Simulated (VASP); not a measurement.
# CdTe: band edges against strain on one scale

CdTe, interface, 32 atoms in the cell. PBE, strained superlattice; PAW potentials Te, Cd (PBE set).

Units of each material: 4; Strain of each half: 0.01.

## Input

INCAR.step1:
```
PREC = Accurate
ENCUT = 420
EDIFF = 1E-7
ISMEAR = 0
SIGMA = 0.05
ALGO = Normal
LREAL = F
LASPH = T
NELM = 100
LWAVE = F
LCHARG = F
IBRION = 2
NSW = 30
ISIF = 3
EDIFFG = -0.005
KPAR = 4
```

INCAR.step2:
```
PREC = Accurate
ENCUT = 350
EDIFF = 1E-6
ISMEAR = 0
SIGMA = 0.05
ALGO = Normal
LREAL = F
LASPH = T
NELM = 100
LWAVE = F
LCHARG = F
LVHAR = T
KPAR = 4
```

INCAR.step4, as INCAR.step2 but for:
```
+ NCORE = 1
```

KPOINTS.step1:
```
k-points
0
Gamma
  6 6 6
```

KPOINTS.step2:
```
k-points
0
Gamma
  4 5 5
```

KPOINTS.step4:
```
k-points
0
Gamma
  4 5 1
```

POSCAR.step1:
```
CdTe
1.0
    0.0000000000      3.2050000000      3.2050000000
    3.2050000000      0.0000000000      3.2050000000
    3.2050000000      3.2050000000      0.0000000000
Te Cd
1 1
Direct
    0.2500000000      0.2500000000      0.2500000000
    0.0000000000      0.0000000000      0.0000000000
```

POSCAR.step2:
```
CdTe
1.0
    6.6055927272      0.0000000000      0.0000000000
    0.0000000000      4.6708594112      0.0000000000
    0.0000000000      0.0000000000      4.6241508170
Te Cd
2 2
Direct
    0.7500000000      0.5000000000      0.0000000000
    0.2500000000      0.0000000000      0.5000000000
    0.0000000000      0.0000000000      0.0000000000
    0.5000000000      0.5000000000      0.5000000000
```

POSCAR.step3:
```
CdTe
1.0
    6.6055927272      0.0000000000      0.0000000000
    0.0000000000      4.6708594112      0.0000000000
    0.0000000000      0.0000000000      4.7175680053
Te Cd
2 2
Direct
    0.7500000000      0.5000000000      0.0000000000
    0.2500000000      0.0000000000      0.5000000000
    0.0000000000      0.0000000000      0.0000000000
    0.5000000000      0.5000000000      0.5000000000
```

POSCAR.step4:
```
CdTe
1.0
    6.6055927272      0.0000000000      0.0000000000
    0.0000000000      4.6708594112      0.0000000000
    0.0000000000      0.0000000000     37.3668752892
Te Cd
16 16
Direct
    0.7500000000      0.5000000000      0.0000000000
    0.2500000000      0.0000000000      0.0618750000
    0.7500000000      0.5000000000      0.1237500000
    0.2500000000      0.0000000000      0.1856250000
    0.7500000000      0.5000000000      0.2475000000
    0.2500000000      0.0000000000      0.3093750000
    0.7500000000      0.5000000000      0.3712500000
    0.2500000000      0.0000000000      0.4331250000
    0.7500000000      0.5000000000      0.4950000000
    0.2500000000      0.0000000000      0.5581250000
    0.7500000000      0.5000000000      0.6212500000
    0.2500000000      0.0000000000      0.6843750000
    0.7500000000      0.5000000000      0.7475000000
    0.2500000000      0.0000000000      0.8106250000
    0.7500000000      0.5000000000      0.8737500000
    0.2500000000      0.0000000000      0.9368750000
    0.0000000000      0.0000000000      0.0000000000
    0.5000000000      0.5000000000      0.0618750000
    0.0000000000      0.0000000000      0.1237500000
    0.5000000000      0.5000000000      0.1856250000
    0.0000000000      0.0000000000      0.2475000000
    0.5000000000      0.5000000000      0.3093750000
    0.0000000000      0.0000000000      0.3712500000
    0.5000000000      0.5000000000      0.4331250000
    0.0000000000      0.0000000000      0.4950000000
    0.5000000000      0.5000000000      0.5581250000
    0.0000000000      0.0000000000      0.6212500000
    0.5000000000      0.5000000000      0.6843750000
    0.0000000000      0.0000000000      0.7475000000
    0.5000000000      0.5000000000      0.8106250000
    0.0000000000      0.0000000000      0.8737500000
    0.5000000000      0.5000000000      0.9368750000
```

Commands (each step's output is kept before the next begins):
```
cat potpaw_PBE.64/Te/POTCAR potpaw_PBE.64/Cd/POTCAR > POTCAR
cp INCAR.step1 INCAR
cp KPOINTS.step1 KPOINTS
cp POSCAR.step1 POSCAR
mpirun -np 4 vasp_std > vasp.out
rm WAVECAR CHG
cp INCAR.step2 INCAR
cp KPOINTS.step2 KPOINTS
cp POSCAR.step2 POSCAR
mpirun -np 4 vasp_std > vasp.out
rm WAVECAR CHG
cp POSCAR.step3 POSCAR
mpirun -np 4 vasp_std > vasp.out
rm WAVECAR CHG
cp INCAR.step4 INCAR
cp KPOINTS.step4 KPOINTS
cp POSCAR.step4 POSCAR
mpirun -np 4 vasp_std > vasp.out
```

## Result

- Valence top per relative strain along the stack (eV): -0.32
- Conduction bottom per relative strain (eV): -2.67
- Valence top by core potentials (eV): -0.30

Limits: the edges are the highest filled and the lowest empty level on the mesh run, without spin-orbit coupling; the atoms keep their relative places in the strained layers; where strain splits an edge, another branch can lead in the pressed half than in the stretched one.

VASP 6.6.1 took 539 s on 4 cores (Intel Xeon 6975P-C (Granite Rapids)), a shared host.
